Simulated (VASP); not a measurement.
# CsFe2As2 (I4/mmm) in VASP: single point with r2SCAN

Aim: the single point of CsFe2As2 with r2SCAN.

All numbers are computed with VASP 6.6.1; they aren't measurements. Logs are shortened: lines on timing, memory, paths and dates and some standing lists are left out, and cuts for length are marked.

### 1 The cell of the first run

It takes space group I4/mmm (No. 139, tetragonal). Conventional cell: a = 4.099 Å, b = 4.099 Å, c = 12.915 Å, α = 90.00°, β = 90.00°, γ = 90.00°. Within 4.7 Å of Cs (site symmetry 4/mmm) lie 10 As at 3.42 to 4.65 Å and 8 Fe at 3.82 Å and 4 Cs at 4.10 Å. Fe (site symmetry -4m2) has 4 As at 2.49 Å and 4 Fe at 2.90 Å within 3.3 Å. As (site symmetry 4mm) has 4 Fe at 2.49 Å and 4 Cs at 3.42 Å and 1 As at 3.62 Å within 3.7 Å.

### 2 Single point, r2SCAN

The input, POSCAR:

```
CsFe2As2
1.0
    0.0000000000      4.0989820000      0.0000000000
    4.0989820000      0.0000000000      0.0000000000
    2.0494910000      2.0494910000     -6.4573880000
Cs Fe As
1 2 2
Direct
    0.0000000000      0.0000000000      0.0000000000
    0.2500000000      0.7500000000      0.5000000000
    0.7500000000      0.2500000000      0.5000000000
    0.3600000000      0.3600000000      0.2800000000
    0.6400000000      0.6400000000      0.7200000000
```

The input, INCAR.step1:

```
  PREC = Accurate
  ENCUT = 520
  ISMEAR = -1
  SIGMA = 0.1229
  LREAL = False
  LASPH = True
  NELM = 60
  NBANDS = 26
  GGA = PE
  ALGO = Normal
  EDIFF = 1E-4
  LWAVE = True
  LCHARG = False
```

The input, INCAR.step2:

```
  PREC = Accurate
  ENCUT = 520
  EDIFF = 1E-6
  ISMEAR = -1
  SIGMA = 0.1229
  LREAL = False
  LASPH = True
  NELM = 60
  ALGO = Normal
  ISIF = 2
  LWAVE = False
  LCHARG = True
  METAGGA = R2SCAN
  LMIXTAU = True
  LELF = True
  LVHAR = True
  NBANDS = 26
  ISTART = 1
```

The input, KPOINTS:

```
Automatic mesh
0
Gamma
  9 9 9
```

Potentials or basis: VASP PAW PBE potentials, release 64 (Cs_sv, Fe, As).

Started as:

```console
$ cat potpaw_PBE.64/Cs_sv/POTCAR potpaw_PBE.64/Fe/POTCAR potpaw_PBE.64/As/POTCAR > POTCAR
$ cp INCAR.step1 INCAR
$ mpirun -np 1 vasp_std > vasp.out
$ cp INCAR.step2 INCAR
$ mpirun -np 1 vasp_std > vasp.out
```

OUTCAR:

```text
PREC = Accurate
   ENCUT = 520
   EDIFF = 1E-6
   ISMEAR = -1
   LREAL = False
   LASPH = True
   NELM = 60
   ISIF = 2
   METAGGA = R2SCAN
   ISTART = 1

 ion  position               nearest neighbor table
   1  0.000  0.000  0.000-
   2  0.250  0.750  0.500-   4 2.49   4 2.49   5 2.49   5 2.49   3 2.90   3 2.90   3 2.90   3 2.90

   3  0.750  0.250  0.500-   4 2.49   4 2.49   5 2.49   5 2.49   2 2.90   2 2.90   2 2.90   2 2.90

   4  0.360  0.360  0.280-   2 2.49   3 2.49   2 2.49   3 2.49
   5  0.640  0.640  0.720-   2 2.49   3 2.49   2 2.49   3 2.49

  LATTYP: Found a body centered tetragonal cell.
 ALAT       =     4.0989820000
 C/A-ratio  =     3.1507276685

  Lattice vectors:

 A1 = (  -2.0494910000,   2.0494910000,   6.4573880000)
 A2 = (   2.0494910000,  -2.0494910000,   6.4573880000)
 A3 = (   2.0494910000,   2.0494910000,  -6.4573880000)

Analysis of symmetry for initial positions (statically):
=====================================================================
 Subroutine PRICEL returns:
 Original cell was already a primitive cell.

 Routine SETGRP: Setting up the symmetry group for a
 body centered tetragonal supercell.

 Subroutine GETGRP returns: Found 16 space group operations
 (whereof 16 operations were pure point group operations)
 out of a pool of 16 trial point group operations.

The static configuration has the point symmetry D_4h.

Analysis of symmetry for dynamics (positions and initial velocities):
=====================================================================
 Subroutine PRICEL returns:
 Original cell was already a primitive cell.

 Routine SETGRP: Setting up the symmetry group for a
 body centered tetragonal supercell.

 Subroutine GETGRP returns: Found 16 space group operations
 (whereof 16 operations were pure point group operations)
 out of a pool of 16 trial point group operations.

The dynamic configuration has the point symmetry D_4h.

 Subroutine INISYM returns: Found 16 space group operations
 (whereof 16 operations are pure point group operations),
 and found     1 'primitive' translations

----------------------------------------------------------------------------------------

                                     Primitive cell

  volume of cell :     108.4948

  direct lattice vectors                    reciprocal lattice vectors
     0.000000000  4.098982000  0.000000000     0.000000000  0.243963013  0.077430689
     4.098982000  0.000000000  0.000000000     0.243963013  0.000000000  0.077430689
     2.049491000  2.049491000 -6.457388000     0.000000000  0.000000000 -0.154861377

  length of vectors
     4.098982000  4.098982000  7.078042561     0.255955979  0.255955979  0.154861377

  position of ions in fractional coordinates (direct lattice)
     0.000000000  0.000000000  0.000000000
     0.250000000  0.750000000  0.500000000
     0.750000000  0.250000000  0.500000000
     0.360000000  0.360000000  0.280000000
     0.640000000  0.640000000  0.720000000

  ion indices of the primitive-cell ions
   primitive index   ion index
                 1           1
                 2           2
                 3           3
                 4           4
                 5           5

----------------------------------------------------------------------------------------

 KPOINTS: Automatic mesh

Automatic generation of k-mesh.
 Grid dimensions read from file:
 generate k-points for:    9    9    9

 Generating k-lattice:

  Cartesian coordinates                     Fractional coordinates (reciprocal lattice)
     0.000000000  0.027107001  0.008603410     0.111111111  0.000000000  0.000000000
     0.027107001  0.000000000  0.008603410     0.000000000  0.111111111  0.000000000
     0.000000000  0.000000000 -0.017206820     0.000000000  0.000000000  0.111111111

  Length of vectors
     0.028439553  0.028439553  0.017206820

  Shift w.r.t. Gamma in fractional coordinates (k-lattice)
     0.000000000  0.000000000  0.000000000

 Subroutine IBZKPT returns following result:
 ===========================================

 Found     75 irreducible k-points:

 Following reciprocal coordinates:
            Coordinates               Weight
  0.000000  0.000000  0.000000      1.000000
  0.111111  0.000000  0.000000      8.000000
  0.222222  0.000000  0.000000      8.000000
  0.333333  0.000000  0.000000      8.000000
  0.444444  0.000000  0.000000      8.000000
  0.111111  0.111111  0.000000      8.000000
[... 16 lines left out ...]
 -0.333333  0.333333  0.000000      4.000000
  0.444444  0.444444  0.000000      8.000000
 [... further k-points ...]
   k-points           NKPTS =     75   k-points in BZ     NKDIM =     75   number of bands    NBANDS=     26
   number of dos      NEDOS =    301   number of ions     NIONS =      5
   total plane-waves  NPLWV =  48600
   dimension x,y,z NGX =    30 NGY =   30 NGZ =   54
   dimension x,y,z NGXF=    60 NGYF=   60 NGZF=  108
   ions per type =               1   2   2
   NGX,Y,Z   is equivalent  to a cutoff of  12.17, 12.17, 12.68 a.u.
   NGXF,Y,Z  is equivalent  to a cutoff of  24.33, 24.33, 25.37 a.u.
 SYSTEM =  unknown system
   PREC   = accura    normal or accurate (medium, high low for compatibility)
   ISTART =      1    job   : 0-new  1-cont  2-samecut
   ICHARG =      0    charge: 1-file 2-atom 10-const
   ISPIN  =      1    spin polarized calculation?
   LNONCOLLINEAR =      F non collinear calculations
   LSORBIT =      F    spin-orbit coupling
   LASPH  =      T    aspherical Exc in radial PAW
   ENCUT  =  520.0 eV  38.22 Ry    6.18 a.u.   7.62  7.62 13.16*2*pi/ulx,y,z
   NELM   =     60;   NELMIN=  2; NELMDL=  0     # of ELM steps
   EDIFF  = 0.1E-05   stopping-criterion for ELM
   LREAL  =      F    real-space projection
   EDIFFG = 0.1E-04   stopping-criterion for IOM
   NSW    =      0    number of steps for IOM
   IBRION =     -1    ionic relax: 0-MD 1-quasi-New 2-CG
   NFREE  =      0    steps in history (QN), initial steepest desc. (CG)
   ISIF   =      2    stress and relaxation
   ISYM   =      2    0-nonsym 1-usesym 2-fastsym
   POTIM  = 0.5000    time-step for ionic-motion
   TEBEG  =    0.0;   TEEND  =   0.0 temperature during run
   PSTRESS=    0.0 pullay stress
   NELECT =      35.0000    total number of electrons
   NUPDOWN=      -1.0000    fix difference up-down
   EMIN   =  10.00;   EMAX   =-10.00  energy-range for DOS
   EFERMI =   0.00;   METHOD = LEGACY
   ISMEAR =    -1;   SIGMA  =   0.12  broadening in eV -4-tet -1-fermi 0-gaus
   EFERMI_NEDOS =   21; number of points for ismear=-14 and -15
   IALGO  =     38    algorithm
   IMIX   =      4    mixing-type and parameters
     AMIX     =   0.40;   BMIX     =  1.00
     AMIX_MAG =   1.60;   BMIX_MAG =  1.00
  volume/ion in A,a.u.               =      21.70       146.43
  Fermi-wavevector in a.u.,A,eV,Ry     =   1.122780  2.121746 17.151970  1.260634
  Thomas-Fermi vector in A             =   2.259442
   LORBIT       =      0    0 simple, 1 ext, 2 COOP (PROOUT), +10 PAW based schemes
   METAGGA = R2SCAN    functional components
   LHFCALC =     F    Hartree Fock is set to
   AEXX    =    0.0000 exact exchange contribution
   IVDW    =     0    specifies the selected vdW correction
   LEPSILON=     F    determine dielectric tensor
   LRPA    =     F    only Hartree local field effects (RPA)
 non-spin polarized calculation
  energy-cutoff  :      520.00
  volume of cell :      108.49
 maximum number of plane-waves:      2952
   NGX = 15   NGY = 15   NGZ = 27

 number of electron      35.0000000 magnetization

 Free energy of the ion-electron system (eV)
  ---------------------------------------------------
  ext. energy  EPLUGINS =         0.00000000
  ---------------------------------------------------
  free energy    TOTEN  =       -82.28408429 eV

  energy without entropy =      -81.98536419  energy(sigma->0) =      -82.13472424

 E-fermi :   3.7569     XC(G=0): -10.7046

 val. band max:        3.7542561132   @ k =  -0.2222   0.0000   0.2222
 cond. band min:       3.7626851647   @ k =  -0.2222   0.0000   0.3333
 fundamental gap:      0.0084290515
 Fermi energy:         3.7569194308

 k-point     1 :       0.0000    0.0000    0.0000
  band No.  band energies     occupation
      1     -18.5023      2.00000
      2      -8.0315      2.00000
      3      -7.3775      2.00000
      4      -4.7653      2.00000
      5      -4.7653      2.00000
      6      -4.4153      2.00000
[... 18 lines left out ...]
     25       8.9206      0.00000
     26       9.3776      0.00000

 k-point     2 :       0.1111    0.0000    0.0000
  band No.  band energies     occupation
      1     -18.4902      2.00000
      2      -8.0267      2.00000
      3      -7.3200      2.00000
      4      -4.8501      2.00000
      5      -4.7445      2.00000
      6      -4.4934      2.00000
[... 18 lines left out ...]
     25       9.0465      0.00000
     26       9.4759      0.00000

 k-point     3 :       0.2222    0.0000    0.0000
  band No.  band energies     occupation
      1     -18.4591      2.00000
      2      -7.9973      2.00000
      3      -7.2122      2.00000
      4      -4.9774      2.00000
      5      -4.7050      2.00000
      6      -4.6908      2.00000
[... 18 lines left out ...]
     25       9.4584      0.00000
     26       9.7508      0.00000

 k-point     4 :       0.3333    0.0000    0.0000
  band No.  band energies     occupation
      1     -18.4233      2.00000
      2      -7.9481      2.00000
      3      -7.1435      2.00000
      4      -5.0010      2.00000
      5      -4.9497      2.00000
      6      -4.6279      2.00000
[... 18 lines left out ...]
     25       9.4461      0.00000
     26      10.1735      0.00000
[... 496 lines left out ...]
      1     -18.3328      2.00000
      2      -7.3951      2.00000
      3      -6.7681      2.00000
      4      -5.4891      2.00000
      5      -5.2904      2.00000
      6      -4.9542      2.00000
[... 18 lines left out ...]
     25       9.8209      0.00000
     26       9.9716      0.00000

 k-point    23 :      -0.3333    0.3333    0.0000
  band No.  band energies     occupation
      1     -18.3537      2.00000
      2      -7.5740      2.00000
      3      -6.7886      2.00000
      4      -5.4649      2.00000
      5      -5.0523      2.00000
      6      -4.9546      2.00000
[... 18 lines left out ...]
     25       9.4211      0.00000
     26       9.8294      0.00000

 k-point    24 :       0.4444    0.4444    0.0000
  band No.  band energies     occupation
      1     -18.3127      2.00000
      2      -7.0919      2.00000
      3      -6.7454      2.00000
      4      -5.6823      2.00000
      5      -5.5610      2.00000
      6      -4.8784      2.00000
[... 18 lines left out ...]
     25      10.4004      0.00000
     26      10.7043      0.00000

 [... further k-points ...]

------------------------ aborting loop because EDIFF is reached ----------------------------------------

  FORCE on cell =-STRESS in cart. coord.  units (eV):
  Direction    XX          YY          ZZ          XY          YZ          ZX
  --------------------------------------------------------------------------------------
  -------------------------------------------------------------------------------------
  Total       -6.7088244     -6.7088244     -2.4935794      0.0000000     -0.0000000      0.0000000
  in kB      -99.0713541    -99.0713541    -36.8234842      0.0000000     -0.0000000      0.0000000
  external PRESSURE =     -78.3220641 kB  Pullay stress =       0.0000000 kB

 VOLUME and BASIS-vectors are now :
 -----------------------------------------------------------------------------
  energy-cutoff  :      520.00
  volume of cell :      108.49
      direct lattice vectors                 reciprocal lattice vectors
     0.000000000  4.098982000  0.000000000     0.000000000  0.243963013  0.077430689
     4.098982000  0.000000000  0.000000000     0.243963013  0.000000000  0.077430689
     2.049491000  2.049491000 -6.457388000     0.000000000  0.000000000 -0.154861377

 POSITION                                       TOTAL-FORCE (eV/Angst)
 -----------------------------------------------------------------------------------
      0.00000      0.00000      0.00000         0.000000      0.000000      0.000000
      4.09898      2.04949     -3.22869         0.000000      0.000000      0.000000
      2.04949      4.09898     -3.22869        -0.000000     -0.000000     -0.000000
      2.04949      2.04949     -1.80807         0.000000      0.000000     -3.340482
      4.09898      4.09898     -4.64932        -0.000000     -0.000000      3.340482
 -----------------------------------------------------------------------------------
    total drift:                                0.000000      0.000000      0.000000

  FREE ENERGIE OF THE ION-ELECTRON SYSTEM (eV)
  ---------------------------------------------------
  free  energy   TOTEN  =       -82.2840842888 eV

  energy  without entropy=      -81.9853641866  energy(sigma->0) =      -82.13472424
```

It took 34 min on 1 thread of Intel Xeon 8259CL, shared host; peak memory 0.38 GiB.

Results:

- Free energy: -82.2841 eV
- Pressure: -7.8 GPa
- Largest force: 3.340 eV/Å
- Band gap on the k mesh: zero (an odd number of electrons rules out a gap without spin polarisation)

Forces on the atoms (eV/Å):
```
Cs   0.000  0.000  0.000
Fe   0.000  0.000  0.000
Fe   0.000  0.000  0.000
As   0.000  0.000 -3.340
As   0.000  0.000  3.340
```

Caveat: the cell stands under tension; the PAW data sets were made with another functional, which shifts forces and pressure a little; spin-orbit coupling is left out, which moves the levels of the heavy elements; the run has no spin polarisation. Spin polarisation is off, so any magnetic state and its effect on volume and gap are missing.
